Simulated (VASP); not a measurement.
# TePd (F-43m) in VASP: a series of runs

TePd is run at these levels: PBE; tasks: electric field gradients, density of states.

Program: VASP 6.6.1. These are calculated values, not measurements. Logs are shortened: lines on timing, memory, paths and dates and some standing lists are left out, and cuts for length are marked.

## (1) The cell of the first run

Symmetry: F-43m, No. 216, cubic system. The conventional cell has a = 6.621 Å, b = 6.621 Å, c = 6.621 Å, α = 90.00°, β = 90.00°, γ = 90.00°. Within 3.8 Å of Pd (site symmetry -43m) lie 4 Te at 2.87 Å. Within 3.8 Å of Te (site symmetry -43m) lie 4 Pd at 2.87 Å.

## (2) Electric field gradients, PBE

INCAR reads:

```
PREC = Accurate
ENCUT = 400
EDIFF = 1E-8
ISMEAR = -1
SIGMA = 0.05
LREAL = F
LASPH = T
NELM = 120
ALGO = Normal
ISIF = 2
LWAVE = F
LCHARG = F
GGA = PE
LEFG = T
NBANDS = 15
GGA_COMPAT = F
```

KPOINTS reads:

```
Automatic mesh
0
Gamma
  7 7 7
```

POSCAR reads:

```
TePd
1.0
    0.0000000000      3.3105989600      3.3105989600
    3.3105989600      0.0000000000      3.3105989600
    3.3105989600      3.3105989600      0.0000000000
Pd Te
1 1
Direct
    0.0000000000      0.0000000000      0.0000000000
    0.2500000000      0.2500000000      0.2500000000
```

Potentials or basis: VASP PAW PBE potentials, release 64 (Pd, Te).

Started as:

```
$ cat potpaw_PBE.64/Pd/POTCAR potpaw_PBE.64/Te/POTCAR > POTCAR
$ mpirun -np 1 vasp_std > vasp.out
```

OUTCAR:

```text
PREC = Accurate
   ENCUT = 400
   EDIFF = 1E-8
   ISMEAR = -1
   LREAL = F
   LASPH = T
   NELM = 120
   ISIF = 2
   GGA = PE

 ion  position               nearest neighbor table
   1  0.000  0.000  0.000-   2 2.87   2 2.87   2 2.87   2 2.87
   2  0.250  0.250  0.250-   1 2.87   1 2.87   1 2.87   1 2.87

  LATTYP: Found a face centered cubic cell.
 ALAT       =     6.6211979200

  Lattice vectors:

 A1 = (   0.0000000000,   3.3105989600,   3.3105989600)
 A2 = (   3.3105989600,   0.0000000000,   3.3105989600)
 A3 = (   3.3105989600,   3.3105989600,   0.0000000000)

Analysis of symmetry for initial positions (statically):
=====================================================================
 Subroutine PRICEL returns:
 Original cell was already a primitive cell.

 Routine SETGRP: Setting up the symmetry group for a
 face centered cubic supercell.

 Subroutine GETGRP returns: Found 24 space group operations
 (whereof 24 operations were pure point group operations)
 out of a pool of 48 trial point group operations.

The static configuration has the point symmetry T_d .

Analysis of symmetry for dynamics (positions and initial velocities):
=====================================================================
 Subroutine PRICEL returns:
 Original cell was already a primitive cell.

 Routine SETGRP: Setting up the symmetry group for a
 face centered cubic supercell.

 Subroutine GETGRP returns: Found 24 space group operations
 (whereof 24 operations were pure point group operations)
 out of a pool of 48 trial point group operations.

The dynamic configuration has the point symmetry T_d .

 Subroutine INISYM returns: Found 24 space group operations
 (whereof 24 operations are pure point group operations),
 and found     1 'primitive' translations

----------------------------------------------------------------------------------------

                                     Primitive cell

  volume of cell :      72.5688

  direct lattice vectors                    reciprocal lattice vectors
     0.000000000  3.310598960  3.310598960    -0.151030072  0.151030072  0.151030072
     3.310598960  0.000000000  3.310598960     0.151030072 -0.151030072  0.151030072
     3.310598960  3.310598960  0.000000000     0.151030072  0.151030072 -0.151030072

  length of vectors
     4.681893949  4.681893949  4.681893949     0.261591759  0.261591759  0.261591759

  position of ions in fractional coordinates (direct lattice)
     0.000000000  0.000000000  0.000000000
     0.250000000  0.250000000  0.250000000

  ion indices of the primitive-cell ions
   primitive index   ion index
                 1           1
                 2           2

----------------------------------------------------------------------------------------

 KPOINTS: Automatic mesh

Automatic generation of k-mesh.
 Grid dimensions read from file:
 generate k-points for:    7    7    7

 Generating k-lattice:

  Cartesian coordinates                     Fractional coordinates (reciprocal lattice)
    -0.021575725  0.021575725  0.021575725     0.142857143  0.000000000  0.000000000
     0.021575725 -0.021575725  0.021575725     0.000000000  0.142857143  0.000000000
     0.021575725  0.021575725 -0.021575725     0.000000000  0.000000000  0.142857143

  Length of vectors
     0.037370251  0.037370251  0.037370251

  Shift w.r.t. Gamma in fractional coordinates (k-lattice)
     0.000000000  0.000000000  0.000000000

 Subroutine IBZKPT returns following result:
 ===========================================

 Found     20 irreducible k-points:

 Following reciprocal coordinates:
            Coordinates               Weight
  0.000000  0.000000  0.000000      1.000000
  0.142857  0.000000  0.000000      8.000000
  0.285714  0.000000  0.000000      8.000000
  0.428571  0.000000  0.000000      8.000000
  0.142857  0.142857  0.000000      6.000000
  0.285714  0.142857  0.000000     24.000000
[... 12 lines left out ...]
 -0.428571  0.428571  0.142857     24.000000
 -0.285714  0.428571  0.142857     24.000000
   k-points           NKPTS =     20   k-points in BZ     NKDIM =     20   number of bands    NBANDS=     15
   number of dos      NEDOS =    301   number of ions     NIONS =      2
   total plane-waves  NPLWV =  32768
   dimension x,y,z NGX =    32 NGY =   32 NGZ =   32
   dimension x,y,z NGXF=    64 NGYF=   64 NGZF=   64
   ions per type =               1   1
   NGX,Y,Z   is equivalent  to a cutoff of  11.36, 11.36, 11.36 a.u.
   NGXF,Y,Z  is equivalent  to a cutoff of  22.73, 22.73, 22.73 a.u.
 SYSTEM =  unknown system
   PREC   = accura    normal or accurate (medium, high low for compatibility)
   ISTART =      0    job   : 0-new  1-cont  2-samecut
   ICHARG =      2    charge: 1-file 2-atom 10-const
   ISPIN  =      1    spin polarized calculation?
   LNONCOLLINEAR =      F non collinear calculations
   LSORBIT =      F    spin-orbit coupling
   LASPH  =      T    aspherical Exc in radial PAW
   ENCUT  =  400.0 eV  29.40 Ry    5.42 a.u.   7.63  7.63  7.63*2*pi/ulx,y,z
   NELM   =    120;   NELMIN=  2; NELMDL= -5     # of ELM steps
   EDIFF  = 0.1E-07   stopping-criterion for ELM
   LREAL  =      F    real-space projection
   EDIFFG = 0.1E-06   stopping-criterion for IOM
   NSW    =      0    number of steps for IOM
   IBRION =     -1    ionic relax: 0-MD 1-quasi-New 2-CG
   NFREE  =      0    steps in history (QN), initial steepest desc. (CG)
   ISIF   =      2    stress and relaxation
   ISYM   =      2    0-nonsym 1-usesym 2-fastsym
   POTIM  = 0.5000    time-step for ionic-motion
   TEBEG  =    0.0;   TEEND  =   0.0 temperature during run
   PSTRESS=    0.0 pullay stress
   NELECT =      16.0000    total number of electrons
   NUPDOWN=      -1.0000    fix difference up-down
   EMIN   =  10.00;   EMAX   =-10.00  energy-range for DOS
   EFERMI =   0.00;   METHOD = LEGACY
   ISMEAR =    -1;   SIGMA  =   0.05  broadening in eV -4-tet -1-fermi 0-gaus
   EFERMI_NEDOS =   21; number of points for ismear=-14 and -15
   IALGO  =     38    algorithm
   IMIX   =      4    mixing-type and parameters
     AMIX     =   0.40;   BMIX     =  1.00
     AMIX_MAG =   1.60;   BMIX_MAG =  1.00
  volume/ion in A,a.u.               =      36.28       244.86
  Fermi-wavevector in a.u.,A,eV,Ry     =   0.989004  1.868947 13.308264  0.978130
  Thomas-Fermi vector in A             =   2.120572
   LORBIT       =      0    0 simple, 1 ext, 2 COOP (PROOUT), +10 PAW based schemes
   GGA     = PE    functional components
   LHFCALC =     F    Hartree Fock is set to
   AEXX    =    0.0000 exact exchange contribution
   IVDW    =     0    specifies the selected vdW correction
   LEPSILON=     F    determine dielectric tensor
   LRPA    =     F    only Hartree local field effects (RPA)
 non-spin polarized calculation
  energy-cutoff  :      400.00
  volume of cell :       72.57
 maximum number of plane-waves:      1363
   NGX = 15   NGY = 15   NGZ = 15

 number of electron      15.9999993 magnetization

 Free energy of the ion-electron system (eV)
  ---------------------------------------------------
  ext. energy  EPLUGINS =         0.00000000
  ---------------------------------------------------
  free energy    TOTEN  =        -8.03377205 eV

  energy without entropy =       -8.01024281  energy(sigma->0) =       -8.02200743

 E-fermi :   2.7345     XC(G=0):  -8.3192

 val. band max:        2.7289279099   @ k =  -0.2857   0.1429   0.0000
 cond. band min:       2.7743991435   @ k =  -0.4286   0.2857   0.1429
 fundamental gap:      0.0454712335
 Fermi energy:         2.7345375491

 k-point     1 :       0.0000    0.0000    0.0000
  band No.  band energies     occupation
      1      -8.1608      2.00000
      2      -0.3174      2.00000
      3      -0.3174      2.00000
      4      -0.3174      2.00000
      5       0.9602      2.00000
      6       0.9602      2.00000
      7       4.0667      0.00000
      8       4.0667      0.00000
      9       4.0667      0.00000
     10       4.7381      0.00000
     11       8.6584      0.00000
     12       8.6584      0.00000
     13       8.6584      0.00000
     14      11.5820      0.00000
     15      12.9734      0.00000
[... 325 lines left out ...]
 k-point    20 :      -0.2857    0.4286    0.1429
  band No.  band energies     occupation
      1      -7.6731      2.00000
      2      -0.4269      2.00000
      3      -0.1933      2.00000
      4       0.1718      2.00000
      5       0.8590      2.00000
      6       1.0490      2.00000
      7       1.3099      2.00000
      8       1.7282      2.00000
      9       2.4037      1.99733
     10       7.7044      0.00000
     11       8.4380      0.00000
     12       9.6107      0.00000
     13      10.3588      0.00000
     14      12.3750      0.00000
     15      13.5452      0.00000

------------------------ aborting loop because EDIFF is reached ----------------------------------------

  FORCE on cell =-STRESS in cart. coord.  units (eV):
  Direction    XX          YY          ZZ          XY          YZ          ZX
  --------------------------------------------------------------------------------------
  -------------------------------------------------------------------------------------
  Total       -4.1536766     -4.1536766     -4.1536766     -0.0000000      0.0000000      0.0000000
  in kB      -91.7051112    -91.7051112    -91.7051112     -0.0000000      0.0000000      0.0000000
  external PRESSURE =     -91.7051112 kB  Pullay stress =       0.0000000 kB

 VOLUME and BASIS-vectors are now :
 -----------------------------------------------------------------------------
  energy-cutoff  :      400.00
  volume of cell :       72.57
      direct lattice vectors                 reciprocal lattice vectors
     0.000000000  3.310598960  3.310598960    -0.151030072  0.151030072  0.151030072
     3.310598960  0.000000000  3.310598960     0.151030072 -0.151030072  0.151030072
     3.310598960  3.310598960  0.000000000     0.151030072  0.151030072 -0.151030072

 POSITION                                       TOTAL-FORCE (eV/Angst)
 -----------------------------------------------------------------------------------
      0.00000      0.00000      0.00000         0.000000      0.000000      0.000000
      1.65530      1.65530      1.65530        -0.000000     -0.000000     -0.000000
 -----------------------------------------------------------------------------------
    total drift:                                0.000000      0.000000      0.000000

  FREE ENERGIE OF THE ION-ELECTRON SYSTEM (eV)
  ---------------------------------------------------
  free  energy   TOTEN  =        -8.0337720459 eV

  energy  without entropy=       -8.0102428136  energy(sigma->0) =       -8.02200743

 Electric field gradients (V/A^2)
---------------------------------------------------------------------
 ion       V_xx      V_yy      V_zz      V_xy      V_xz      V_yz
---------------------------------------------------------------------
   1       0.000     0.000     0.000    -0.001    -0.001    -0.001
   2       0.000     0.000     0.000    -0.000    -0.000    -0.000
---------------------------------------------------------------------

 Electric field gradients after diagonalization (V/A^2)
 (convention: |V_zz| > |V_xx| > |V_yy|)
----------------------------------------------------------------------
 ion       V_xx      V_yy      V_zz     asymmetry (V_yy - V_xx)/ V_zz
----------------------------------------------------------------------
   1       0.001     0.001    -0.001       0.000
   2       0.000     0.000    -0.000       0.000
----------------------------------------------------------------------

           NMR quadrupolar parameters

 Cq : quadrupolar parameter    Cq=e*Q*V_zz/h
 eta: asymmetry parameters     (V_yy - V_xx)/ V_zz
 Q  : nuclear electric quadrupole moment in mb (millibarn)
----------------------------------------------------------------------
 ion       Cq(MHz)       eta       Q (mb)
----------------------------------------------------------------------
   1      -0.000       0.000       1.000
   2      -0.000       0.000       1.000
----------------------------------------------------------------------
```

Wall time 28 s (1 thread of Intel Xeon 8259CL, shared host); peak memory 0.18 GiB.

What came out:

* Free energy: -8.0338 eV
* Pressure: -9.2 GPa
* Band gap on the k mesh: zero (band 8 reaches 4.07 eV, above the bottom of band 9 at 2.15 eV)

Caveat: without QUAD_EFG the Cq values of the log hold for a quadrupole moment of 1 mb, not for the nuclei; spin-orbit coupling is left out, which moves the levels of the heavy elements.

## (3) Density of states, PBE

POSCAR is that of step 2.

INCAR.step1 reads:

```
SYSTEM = TePd
PREC     = Accurate       ! precision mode
ENCUT    = 400            ! plane-wave cutoff, eV
EDIFF    = 1E-6           ! SCF threshold, eV
ISMEAR   = -1             ! smearing method
SIGMA    = 0.05           ! smearing width, eV
LREAL    = .FALSE.        ! projectors in reciprocal space
LASPH    = .TRUE.         ! aspherical terms in the spheres
NELM     = 120            ! most SCF steps
ALGO     = Normal         ! electronic algorithm
ISIF     = 2              ! what is computed and relaxed
LWAVE    = .FALSE.        ! write WAVECAR
LCHARG   = .TRUE.         ! write CHGCAR
LMAXMIX  = 4              ! l up to which the mixer works
GGA      = PE             ! functional
NBANDS   = 15             ! bands
GGA_COMPAT= .FALSE.      
NEDOS    = 2001           ! points of the DOS
LORBIT   = 11             ! projections on sites
```

KPOINTS.step1 reads:

```
Automatic mesh
0
G
  7 7 7
  0 0 0
```

INCAR.step2 reads:

```
SYSTEM = TePd
PREC     = Accurate       ! precision mode
ENCUT    = 400            ! plane-wave cutoff, eV
EDIFF    = 1E-6           ! SCF threshold, eV
ISMEAR   = -5             ! smearing method
SIGMA    = 0.05           ! smearing width, eV
LREAL    = .FALSE.        ! projectors in reciprocal space
LASPH    = .TRUE.         ! aspherical terms in the spheres
NELM     = 120            ! most SCF steps
ALGO     = Normal         ! electronic algorithm
ISIF     = 2              ! what is computed and relaxed
LWAVE    = .FALSE.        ! write WAVECAR
LCHARG   = .FALSE.        ! write CHGCAR
LMAXMIX  = 4              ! l up to which the mixer works
GGA      = PE             ! functional
LORBIT   = 10             ! projections on sites
NBANDS   = 15             ! bands
NEDOS    = 2001           ! points of the DOS
ICHARG   = 11             ! starting density
GGA_COMPAT= .FALSE.
```

KPOINTS.step2 reads:

```
Automatic mesh
0
G
  11 11 11
  0 0 0
```

Potentials or basis: VASP PAW PBE potentials, release 64 (Pd, Te).

Started as:

```
$ cat potpaw_PBE.64/Pd/POTCAR potpaw_PBE.64/Te/POTCAR > POTCAR
$ cp INCAR.step1 INCAR
$ cp KPOINTS.step1 KPOINTS
$ mpirun -np 1 vasp_std > vasp.out
$ cp INCAR.step2 INCAR
$ cp KPOINTS.step2 KPOINTS
$ mpirun -np 1 vasp_std > vasp.out
```

Run time: 62 s. Hardware: 1 thread of Intel Xeon 8259CL, shared host; peak memory 0.19 GiB.

It converged, with:

```yaml
Valence_electrons_inside_the_program's_atomic_spheres: Pd 9.10; Te 3.22
```

Levels at points of the mesh, in eV from the Fermi level:
| k point | band 6 | band 7 | band 8 | band 9 | band 10 | band 11 |
| --- | --- | --- | --- | --- | --- | --- |
| (0.00, 0.00, 0.00) | -1.78 | 1.33 | 1.33 | 1.33 | 2.00 | 5.92 |

Caveat: spin-orbit coupling is left out, which moves the levels of the heavy elements; tetrahedron occupations give inexact forces and stress in metals.
